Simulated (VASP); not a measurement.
BeBr$_{2}$ (space group Ibam): the band gap from VASP (plane waves, PAW) at several levels of theory. Gaps are without spin-orbit coupling. Each level names its cell: its own relaxed one, PBE's, or the starting one. A gap is the smallest over the k-mesh and a band path; hybrids may have named points in place of the path, and GW has the mesh alone. Without a dispersion term in the relaxation, distances and binding between the weakly bound layers, chains or molecules are unreliable, and so is what depends on them.

```json
[
 {"level": "PBEsol (own cell)", "band gap (eV)": "5.16"},
 {"level": "r2SCAN (own cell)", "band gap (eV)": "5.99"}
]
```

The cell of the PBEsol (own cell) run:

```xyz
6
Lattice="-2.8658 5.2903 2.7622 2.8658 -5.2903 2.7622 2.8658 5.2903 -2.7622" Properties=species:S:1:pos:R:3 pbc="T T T"
Be     2.8658     5.2903    -1.3811
Be     2.8658     5.2903     1.3811
Br     1.1977     1.1970     0.0000
Br     1.6681     4.0934     2.7622
Br     1.1977    -1.1970     2.7622
Br     1.6681     6.4873     0.0000
```

Only levels that ran to the end are used. Left out are those held back, those with too coarse a band path, GW runs whose mesh misses a band edge, hybrids' fits of cells that aren't cubic and levels without matching references; a question may draw on a part of the rest.

The structure comes from a computed database's BeBr2 entry (Ibam); how it stands against other phases isn't given here.
